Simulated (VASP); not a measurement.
Data:

```yaml
crystal:
  lattice:
    - [5.39682, 0.00000, 0.00000]
    - [0.00000, 5.39682, 0.00000]
    - [0.00000, 0.00000, 5.39682]
  atoms:
    - { symbol: Fe, position: [0.00487, 0.49738, 0.49764] }
    - { symbol: Fe, position: [0.49850, 0.50025, 0.00372] }
    - { symbol: Fe, position: [0.50653, 0.99494, 0.49463] }
    - { symbol: Fe, position: [0.00349, 0.00401, 0.99937] }
    - { symbol: S, position: [0.38371, 0.11736, 0.89055] }
    - { symbol: S, position: [0.61213, 0.89011, 0.11482] }
    - { symbol: S, position: [0.11025, 0.88708, 0.38694] }
    - { symbol: S, position: [0.89100, 0.11850, 0.61084] }
    - { symbol: S, position: [0.88106, 0.38423, 0.10909] }
    - { symbol: S, position: [0.11297, 0.60783, 0.88950] }
    - { symbol: S, position: [0.61605, 0.61105, 0.61603] }
    - { symbol: S, position: [0.37944, 0.38725, 0.38686] }
```

All values below come from PBE0 hybrid, VASP's PBE PAW potentials (set 64) (plane waves; VASP). Settings: 300 eV cut-off, 2×2×2 Γ-centred mesh, Fermi-Dirac smearing of 0.020 eV, potentials Fe S.

Task: What does the run give for the energy per atom (σ→0), band gap (on the k-mesh) with the smallest direct gap where there is one?

Result: 
```yaml
band gap (on the k-mesh): 3.20 eV
smallest direct gap (on the k-mesh): 3.32 eV
energy per atom (σ→0): -8.448 eV/atom
```

Only differences to runs with the same potentials and settings are physical.

The structure comes from a computed database's FeS2 entry; how it stands against other phases isn't given here. The cell was not relaxed at this level, atoms are displaced from their ideal sites. The k-mesh is coarse (spacing up to 0.58 per Å, 2π included), so the numbers may not be converged in it. The run is not spin-polarised, so no magnetic state was tried.
